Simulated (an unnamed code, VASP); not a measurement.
## TePdSe2O in VASP and in the unnamed code

```
Te Pd Se O
1.0
     5.11630    0.00000    0.00000
     0.00000    5.11630    0.00000
     0.00000    0.00000    3.82729
Te Pd Se O
1 1 2 1
Direct
  0.00000 0.00000 0.00000
  0.50000 0.50000 0.50000
  0.00000 0.50000 0.50000
  0.50000 0.00000 0.50000
  0.50000 0.50000 0.00000
```

Change from the starting cell: species swapped into the BaNbNO2 type (P4/mmm, No. 123).

Alike in both runs: functional PBE; k mesh 8 × 8 × 10; occupations gaussian, width 0.1 eV; no spin polarisation.

The unnamed code relaxed the structure, and its values are those at the end. VASP's run is a single point on that final structure, the one shown.

```csv
,VASP,unnamed code
version,VASP 6.6.1,unnamed code
potentials or method,"VASP PAW PBE potentials, release 64 (Te, Pd, Se, O)","scalar-relativistic, plane waves, PAW"
plane-wave cutoff (eV),520,420
valence electrons in the cell,34,72
```

```csv
,VASP,unnamed code,unnamed code less VASP
gap on the k mesh at the Fermi level (eV),none,none,-
pressure (GPa),-0.1,0.0,+0.06
```

A gap of «none» marks a metal or a gap that the smearing closes. The two sets of potentials don't hold the same shells in valence.

Spin-orbit coupling is left out, which matters for the levels of Te.

How long it took:

- unnamed code: 105 s of wall time on 1 thread of an Arm Neoverse V1, started by `dft run input.yaml --threads 1 --pin off --max-ram 2048MiB --backend cpu --events-out ev --progress --plain --runs-dir out`.

Each time is that of a single run on a shared host, so it is rough. The unnamed code's time covers its whole relaxation, of 4 steps. The unnamed code was a development build. These times show the scale of the cost.
